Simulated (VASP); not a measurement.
An input for the unnamed code (written as the equivalent of a VASP run, and not itself run):

Unnamed-code input:
```yaml
crystal:
  lattice:
    - [0.0000000, 2.7994445, 2.7994445]
    - [2.7580734, 0.0413711, 2.7580734]
    - [2.7580734, 2.7580734, 0.0413711]
  atoms:
    - { symbol: Ca, position: [0.0000000, 0.0000000, 0.0000000] }
    - { symbol: F, position: [0.2500000, 0.2500000, 0.2500000] }
    - { symbol: F, position: [0.7500000, 0.7500000, 0.7500000] }
kpoints:
  mp_grid: { grid: [6, 6, 6] }
hamiltonian:
  xc: pbe
  pseudopotentials: { kind: paw }
scf:
  occupations: { method: gaussian, width: 0.05 }
  max_iter: 100
output: { forces: true, stress: true, eigenvalues: true }
```

**Question.** Translate this input to VASP (INCAR, KPOINTS, POSCAR, choice of POTCAR).

**Answer.** Several could match; the one computed here: 
**INCAR**
```
! general
SYSTEM=CaF2
PREC  =Accurate
ENCUT =600
LREAL =F
LASPH =T

! electronic loop
EDIFF =1E-7
NELM  =100
ALGO  =Normal

! smearing
ISMEAR=0
SIGMA =0.05

! functional
GGA   =PE

! ions
ISIF  =2

! output
LWAVE =F
LCHARG=F
```

### POSCAR
```
CaF2
1
    0.0000000000     2.7994445307     2.7994445307
    2.7580734293     0.0413711014     2.7580734293
    2.7580734293     2.7580734293     0.0413711014
Ca F
1 2
Direct
  0.0000000000   0.0000000000   0.0000000000
  0.2500000000   0.2500000000   0.2500000000
  0.7500000000   0.7500000000   0.7500000000
```

**KPOINTS**
```
Automatic mesh
0
Gamma
6 6 6
0 0 0
```

POTCAR, in this order: Ca_sv F (PBE.64 set). Program: vasp_std.

The two are equivalent in intent, not identical: each code has its own PAW files, so the cut-off isn't converted (ENCUT is set for VASP's; basis.ecutwfc is left out, and the unnamed code then takes the one that its files recommend); the unnamed code stops its SCF on the density residual and VASP on the energy change (EDIFF).

The compound is CaF2 in the fluorite structure. This cell was strained or had an atom moved on purpose.
